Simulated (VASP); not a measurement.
```
CELL_PARAMETERS angstrom
      4.18612     0.00000     0.00000
     -2.09306     3.62529     0.00000
      0.00000     0.00000     7.17967
ATOMIC_POSITIONS crystal
  Sr 0.00000 0.00000 0.00000
  Zn 0.66667 0.33333 0.37082
  Zn 0.33333 0.66667 0.62918
  As 0.66667 0.33333 0.73017
  As 0.33333 0.66667 0.26983
```

Calculation: PBEsol GGA, VASP's PBE PAW potentials (set 64) (plane waves; VASP 6.6.1). Run with 400 eV cut-off, 14×14×7 Γ-centred mesh, Gaussian smearing of 0.010 eV, potentials Sr_sv Zn As.

### Question
Predict the energy per atom (σ→0).

### Answer

The energy per atom (σ→0) comes out as -3700 meV/atom.

The absolute energy has meaning only against runs of the same code, potentials and settings.

The structure comes from a computed database's SrZn2As2 entry (P-3m1); how it stands against other phases isn't given here. It was relaxed first.
